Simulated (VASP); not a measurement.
## OsO: single point with LDA

OsO:

```xyz
2
Lattice="3.3211 0.0000 0.0000 -1.6606 2.8762 0.0000 0.0000 0.0000 4.6590" Properties=species:S:1:pos:R:3 pbc="T T T"
Os    0.0000    0.0000    2.3295
O     0.0000    0.0000    0.0000
```

The cell was built by a generator and needn't be a form met in nature.

```json
{
 "Program": "VASP 6.6.1",
 "Task": "single point",
 "Functional": "LDA",
 "Potentials or basis": "VASP PAW LDA potentials, release 64 (Os_sv_GW, O_GW)",
 "Cutoff": "600 eV",
 "k mesh": "9 × 9 × 6",
 "Occupations": "gaussian, width 0.1 eV",
 "Spin": "no spin polarisation",
 "Further INCAR settings": "ALGO = Normal; EDIFF = 1.00e-07; NBANDS = 18"
}
```

The pressure is -45.9 GPa and the band gap on the k mesh is none (metal or under the smearing width).

Stress tensor (GPa, compression positive):
```
-26.02   0.00   0.00
  0.00 -26.02   0.00
  0.00   0.00 -85.71
```

Levels at points of the mesh, in eV from the Fermi level:
```tsv
k point	band 9	band 10	band 11	band 12	band 13	band 14
(0.00, 0.00, 0.00)	-0.99	-0.83	-0.83	-0.13	-0.13	0.34
(0.00, 0.00, 0.50)	-1.58	-0.98	-0.98	0.86	0.86	4.33
```

Run time: 40 s on 1 thread of Intel(R) Xeon(R) 6975P-C (Granite Rapids), on a shared host, peak memory 0.18 GiB.

Caveat: the pressure on the cell as given is tens of GPa. The run has no spin-orbit coupling, so splittings on Os are missing.
